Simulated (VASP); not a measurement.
OSZICAR of a VASP run on NbN:

OSZICAR:
```
...
       N       E                     dE             d eps       ncg     rms          rms(c)
DAV:   1    -0.201945918298E+03    0.47868E-01   -0.10009E+01  4828   0.133E+01    0.506E-01
DAV:   2    -0.201992511341E+03   -0.46593E-01   -0.50436E-01  5568   0.293E+00    0.388E-01
DAV:   3    -0.201998038829E+03   -0.55275E-02   -0.72675E-02  6612   0.126E+00    0.462E-01
DAV:   4    -0.201990233835E+03    0.78050E-02   -0.34949E-02  6096   0.784E-01    0.201E-01
DAV:   5    -0.201990186963E+03    0.46872E-04   -0.43085E-03  6976   0.283E-01    0.101E-01
DAV:   6    -0.201990200394E+03   -0.13431E-04   -0.14622E-03  6344   0.199E-01    0.671E-02
DAV:   7    -0.201990148522E+03    0.51872E-04   -0.56393E-04  6984   0.137E-01    0.252E-02
DAV:   8    -0.201990146219E+03    0.23027E-05   -0.10972E-04  5728   0.533E-02    0.134E-02
DAV:   9    -0.201990148027E+03   -0.18075E-05   -0.23870E-05  3704   0.282E-02
  23 F= -.20199015E+03 E0= -.20199223E+03  d E =-.818022E-02
       N       E                     dE             d eps       ncg     rms          rms(c)
DAV:   1    -0.201977256620E+03    0.12890E-01   -0.41037E+00  4784   0.849E+00    0.315E-01
DAV:   2    -0.201996648584E+03   -0.19392E-01   -0.20797E-01  5544   0.188E+00    0.265E-01
DAV:   3    -0.201998487245E+03   -0.18387E-02   -0.31803E-02  6556   0.807E-01    0.283E-01
DAV:   4    -0.201995447431E+03    0.30398E-02   -0.12890E-02  6148   0.493E-01    0.135E-01
DAV:   5    -0.201995474139E+03   -0.26708E-04   -0.16335E-03  7020   0.177E-01    0.707E-02
DAV:   6    -0.201995469293E+03    0.48460E-05   -0.66476E-04  6368   0.146E-01    0.470E-02
DAV:   7    -0.201995448160E+03    0.21133E-04   -0.24388E-04  6584   0.885E-02    0.159E-02
DAV:   8    -0.201995447101E+03    0.10589E-05   -0.45194E-05  4496   0.360E-02
  24 F= -.20199545E+03 E0= -.20199762E+03  d E =-.134793E-01
       N       E                     dE             d eps       ncg     rms          rms(c)
DAV:   1    -0.201996160204E+03   -0.71204E-03   -0.33933E-01  4792   0.235E+00    0.940E-02
DAV:   2    -0.201997722239E+03   -0.15620E-02   -0.16400E-02  5740   0.527E-01    0.786E-02
DAV:   3    -0.201997848508E+03   -0.12627E-03   -0.30439E-03  6624   0.251E-01    0.869E-02
DAV:   4    -0.201997572024E+03    0.27648E-03   -0.10603E-03  6020   0.141E-01    0.372E-02
DAV:   5    -0.201997572435E+03   -0.41074E-06   -0.16323E-04  5924   0.570E-02    0.143E-02
DAV:   6    -0.201997573104E+03   -0.66936E-06   -0.25732E-05  3688   0.276E-02
  25 F= -.20199757E+03 E0= -.20199958E+03  d E =-.212600E-02
       N       E                     dE             d eps       ncg     rms          rms(c)
DAV:   1    -0.201994177849E+03    0.33946E-02   -0.12275E+00  4792   0.447E+00    0.181E-01
DAV:   2    -0.201999939187E+03   -0.57613E-02   -0.59749E-02  5788   0.100E+00    0.153E-01
DAV:   3    -0.202000313848E+03   -0.37466E-03   -0.11537E-02  6564   0.496E-01    0.166E-01
DAV:   4    -0.201999306336E+03    0.10075E-02   -0.38234E-03  6144   0.268E-01    0.702E-02
DAV:   5    -0.201999305294E+03    0.10427E-05   -0.57970E-04  6424   0.108E-01    0.283E-02
DAV:   6    -0.201999308000E+03   -0.27059E-05   -0.11660E-04  5880   0.508E-02    0.145E-02
DAV:   7    -0.201999308401E+03   -0.40149E-06   -0.32824E-05  3936   0.308E-02
  26 F= -.20199931E+03 E0= -.20200102E+03  d E =-.386130E-02
       N       E                     dE             d eps       ncg     rms          rms(c)
DAV:   1    -0.201999259801E+03    0.48199E-04   -0.94384E-02  4792   0.131E+00    0.449E-02
DAV:   2    -0.201999760476E+03   -0.50068E-03   -0.53643E-03  5080   0.306E-01    0.314E-02
DAV:   3    -0.201999810338E+03   -0.49861E-04   -0.52907E-04  6640   0.894E-02    0.339E-02
DAV:   4    -0.201999770262E+03    0.40076E-04   -0.15779E-04  4660   0.572E-02    0.205E-02
DAV:   5    -0.201999770048E+03    0.21427E-06   -0.23798E-05  3672   0.258E-02
  27 F= -.20199977E+03 E0= -.20200148E+03  d E =-.461647E-03
       N       E                     dE             d eps       ncg     rms          rms(c)
DAV:   1    -0.201997818990E+03    0.19513E-02   -0.40686E-01  4784   0.271E+00    0.951E-02
DAV:   2    -0.201999987027E+03   -0.21680E-02   -0.23267E-02  5040   0.637E-01    0.686E-02
DAV:   3    -0.202000216699E+03   -0.22967E-03   -0.24567E-03  6792   0.194E-01    0.738E-02
DAV:   4    -0.202000023749E+03    0.19295E-03   -0.76986E-04  6504   0.125E-01    0.440E-02
DAV:   5    -0.202000024945E+03   -0.11958E-05   -0.12502E-04  5864   0.549E-02    0.273E-02
DAV:   6    -0.202000022912E+03    0.20329E-05   -0.71970E-05  4736   0.509E-02
  28 F= -.20200002E+03 E0= -.20200172E+03  d E =-.714511E-03
       N       E                     dE             d eps       ncg     rms          rms(c)
DAV:   1    -0.201999973299E+03    0.51646E-04   -0.84181E-02  4784   0.118E+00    0.433E-02
DAV:   2    -0.202000291804E+03   -0.31850E-03   -0.34774E-03  5068   0.260E-01    0.317E-02
DAV:   3    -0.202000343172E+03   -0.51368E-04   -0.52881E-04  6432   0.956E-02    0.345E-02
DAV:   4    -0.202000290928E+03    0.52244E-04   -0.18936E-04  4840   0.638E-02    0.184E-02
DAV:   5    -0.202000290190E+03    0.73816E-06   -0.20001E-05  3464   0.211E-02
  29 F= -.20200029E+03 E0= -.20200201E+03  d E =-.267278E-03
       N       E                     dE             d eps       ncg     rms          rms(c)
DAV:   1    -0.201997917250E+03    0.23737E-02   -0.75862E-01  4776   0.355E+00    0.128E-01
DAV:   2    -0.202000756958E+03   -0.28397E-02   -0.31321E-02  4964   0.775E-01    0.885E-02
DAV:   3    -0.202001092951E+03   -0.33599E-03   -0.35659E-03  6864   0.241E-01    0.885E-02
DAV:   4    -0.202000798796E+03    0.29416E-03   -0.12410E-03  6208   0.160E-01    0.551E-02
DAV:   5    -0.202000785269E+03    0.13527E-04   -0.15680E-04  5752   0.600E-02    0.263E-02
DAV:   6    -0.202000789581E+03   -0.43116E-05   -0.55418E-05  4440   0.380E-02
  30 F= -.20200079E+03 E0= -.20200255E+03  d E =-.766668E-03
       N       E                     dE             d eps       ncg     rms          rms(c)
DAV:   1    -0.201989227272E+03    0.11558E-01   -0.30356E+00  4792   0.710E+00    0.256E-01
DAV:   2    -0.202000582223E+03   -0.11355E-01   -0.12564E-01  4980   0.155E+00    0.174E-01
DAV:   3    -0.202001678925E+03   -0.10967E-02   -0.12411E-02  6944   0.448E-01    0.163E-01
DAV:   4    -0.202000803693E+03    0.87523E-03   -0.41322E-03  6364   0.293E-01    0.110E-01
DAV:   5    -0.202000737845E+03    0.65848E-04   -0.53971E-04  6168   0.114E-01    0.537E-02
DAV:   6    -0.202000751338E+03   -0.13493E-04   -0.17633E-04  6456   0.616E-02    0.241E-02
DAV:   7    -0.202000745511E+03    0.58273E-05   -0.10688E-04  5280   0.506E-02    0.117E-02
DAV:   8    -0.202000744470E+03    0.10405E-05   -0.17473E-05  3352   0.265E-02
  31 F= -.20200074E+03 E0= -.20200259E+03  d E =-.721558E-03
       N       E                     dE             d eps       ncg     rms          rms(c)
DAV:   1    -0.201997378666E+03    0.33668E-02   -0.94253E-01  4768   0.396E+00    0.144E-01
DAV:   2    -0.202000905815E+03   -0.35271E-02   -0.38732E-02  4972   0.864E-01    0.951E-02
DAV:   3    -0.202001329748E+03   -0.42393E-03   -0.42985E-03  6856   0.266E-01    0.970E-02
DAV:   4    -0.202000964430E+03    0.36532E-03   -0.15777E-03  6228   0.180E-01    0.583E-02
DAV:   5    -0.202000948958E+03    0.15472E-04   -0.19620E-04  5916   0.680E-02    0.264E-02
DAV:   6    -0.202000952816E+03   -0.38579E-05   -0.60097E-05  4656   0.376E-02
  32 F= -.20200095E+03 E0= -.20200276E+03  d E =-.929904E-03
       N       E                     dE             d eps       ncg     rms          rms(c)
DAV:   1    -0.201999965966E+03    0.98299E-03   -0.37933E-01  4840   0.255E+00    0.945E-02
DAV:   2    -0.202001714596E+03   -0.17486E-02   -0.19319E-02  5400   0.569E-01    0.711E-02
DAV:   3    -0.202001722611E+03   -0.80146E-05   -0.10012E-03  6904   0.122E-01    0.437E-02
DAV:   4    -0.202001754056E+03   -0.31446E-04   -0.25563E-04  5816   0.725E-02    0.368E-02
DAV:   5    -0.202001737414E+03    0.16643E-04   -0.39948E-04  5256   0.871E-02    0.274E-02
DAV:   6    -0.202001712148E+03    0.25265E-04   -0.94393E-05  3988   0.450E-02    0.107E-02
DAV:   7    -0.202001712394E+03   -0.24528E-06   -0.13671E-05  3080   0.239E-02
  33 F= -.20200171E+03 E0= -.20200358E+03  d E =-.759577E-03
       N       E                     dE             d eps       ncg     rms          rms(c)
DAV:   1    -0.202000384871E+03    0.13273E-02   -0.32908E-01  4840   0.238E+00    0.883E-02
DAV:   2    -0.202001888438E+03   -0.15036E-02   -0.16656E-02  5416   0.530E-01    0.669E-02
DAV:   3    -0.202001905563E+03   -0.17126E-04   -0.87173E-04  6872   0.118E-01    0.427E-02
DAV:   4    -0.202001989244E+03   -0.83680E-04   -0.48511E-04  5736   0.980E-02    0.499E-02
DAV:   5    -0.202001898369E+03    0.90875E-04   -0.43315E-04  5220   0.907E-02    0.215E-02
DAV:   6    -0.202001894487E+03    0.38818E-05   -0.46369E-05  4084   0.337E-02
  34 F= -.20200189E+03 E0= -.20200383E+03  d E =-.941671E-03
       N       E                     dE             d eps       ncg     rms          rms(c)
DAV:   1    -0.202001093120E+03    0.80525E-03   -0.21396E-01  4792   0.196E+00    0.792E-02
DAV:   2    -0.202002241656E+03   -0.11485E-02   -0.11685E-02  5320   0.466E-01    0.691E-02
DAV:   3    -0.202002362241E+03   -0.12058E-03   -0.27795E-03  6476   0.233E-01    0.714E-02
DAV:   4    -0.202002134510E+03    0.22773E-03   -0.79519E-04  6608   0.122E-01    0.309E-02
DAV:   5    -0.202002134253E+03    0.25609E-06   -0.77721E-05  4960   0.382E-02
  35 F= -.20200213E+03 E0= -.20200421E+03  d E =-.239766E-03
```

Task: Which electronic solver shows in the log?

Result: It is blocked Davidson (ALGO = Normal, or the opening steps of other solvers). The INCAR had ALGO = Normal.

Task: Can the final energy be trusted as converged?

Result: The calculation finished and met its thresholds. It stopped with EDIFF = 1E-5, NELM = 100, NSW = 120 and EDIFFG = -0.03 after 35 ionic steps (PBE GGA, plane waves, VASP's PBE PAW potentials (set 64)).

The cell is a thin slab with vacuum, built from NbN (rock salt, the cubic δ form, which competes with hexagonal ones): (110) face.
